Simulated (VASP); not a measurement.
Computed with rev-vdW-DF2, VASP's PBE PAW potentials (set 64) (plane waves; VASP).

VASP input:

File KPOINTS:
```
Automatic mesh
0
Gamma
8 8 8
0 0 0
```

File POSCAR:
```
Sr
5.8052620
  0.0000000000   0.4999999893   0.4999999893
  0.4999999893   0.0000000000   0.4999999893
  0.4999999893   0.4999999893   0.0000000000
Sr
1
Direct
  1.0000000000   0.0000000000   1.0000000000
```

**INCAR**
```
SYSTEM=Sr
PREC=Accurate; ENCUT=520; LREAL=.FALSE.
LASPH=.TRUE.
EDIFF=1E-7; NELM=100; ALGO=Normal
LMAXMIX=4
ISMEAR=0; SIGMA=0.05
GGA=MK; LUSE_VDW=.TRUE.; AGGAC=0.0
PARAM1=0.1234568; PARAM2=0.7114; ZAB_VDW=-1.8867
ISIF=2
LWAVE=.FALSE.; LCHARG=.FALSE.
```

POTCAR, in this order: Sr_sv (PBE.64 set). Program: vasp_std.

The run wrote:

**OSZICAR**
```
       N       E                     dE             d eps       ncg     rms          rms(c)
DAV:   1     0.399170490673E+02    0.39917E+02   -0.49687E+03   522   0.965E+02
DAV:   2     0.194666321086E+01   -0.37970E+02   -0.37598E+02   572   0.169E+02
DAV:   3     0.433832507890E+00   -0.15128E+01   -0.15018E+01   753   0.283E+01
DAV:   4     0.394864217609E+00   -0.38968E-01   -0.38949E-01   764   0.401E+00
DAV:   5     0.394491317455E+00   -0.37290E-03   -0.37284E-03   810   0.303E-01    0.125E+01
DAV:   6     0.396971785258E+00    0.24805E-02   -0.47515E-03   630   0.888E-01    0.710E+00
DAV:   7     0.398123165111E+00    0.11514E-02   -0.86232E-03   606   0.114E+00    0.233E-01
DAV:   8     0.398004020537E+00   -0.11914E-03   -0.15807E-03   826   0.243E-01    0.104E-01
DAV:   9     0.397985300622E+00   -0.18720E-04   -0.17702E-05   739   0.418E-02    0.338E-02
DAV:  10     0.397968175066E+00   -0.17126E-04   -0.15913E-05   565   0.409E-02    0.686E-03
DAV:  11     0.397968052335E+00   -0.12273E-06   -0.40811E-07   725   0.596E-03    0.368E-03
DAV:  12     0.397968184132E+00    0.13180E-06   -0.26442E-07   658   0.406E-03    0.167E-03
DAV:  13     0.397968125720E+00   -0.58412E-07   -0.14693E-08   333   0.111E-03
   1 F= 0.39796813E+00 E0= 0.39812218E+00  d E =-.308110E-03
```

File OUTCAR:
```
------------------------ aborting loop because EDIFF is reached ----------------------------------------
  FORCE on cell =-STRESS in cart. coord.  units (eV):
  Direction    XX          YY          ZZ          XY          YZ          ZX
  --------------------------------------------------------------------------------------
  Total        0.2687480      0.2687480      0.2687480     -0.0000000      0.0000000     -0.0000000
  in kB        8.8033996      8.8033996      8.8033996     -0.0000000      0.0000000     -0.0000000
  external PRESSURE =       8.8033996 kB  Pullay stress =       0.0000000 kB
  volume of cell :       48.91
      direct lattice vectors                 reciprocal lattice vectors
     0.000000000  2.902630938  2.902630938    -0.172257518  0.172257518  0.172257518
     2.902630938  0.000000000  2.902630938     0.172257518 -0.172257518  0.172257518
     2.902630938  2.902630938  0.000000000     0.172257518  0.172257518 -0.172257518
 POSITION                                       TOTAL-FORCE (eV/Angst)
 -----------------------------------------------------------------------------------
      0.00000      0.00000      0.00000         0.000000      0.000000     -0.000000
 -----------------------------------------------------------------------------------
    total drift:                                0.000000      0.000000      0.000000
  FREE ENERGIE OF THE ION-ELECTRON SYSTEM (eV)
  ---------------------------------------------------
  free  energy   TOTEN  =         0.3979681257 eV

  energy  without entropy=        0.3982762355  energy(sigma->0) =        0.39812218
```
(Selected blocks of OUTCAR.)

The compound is Sr in the fcc structure. This cell is one point of a volume scan, at 0.94 of the reference volume.
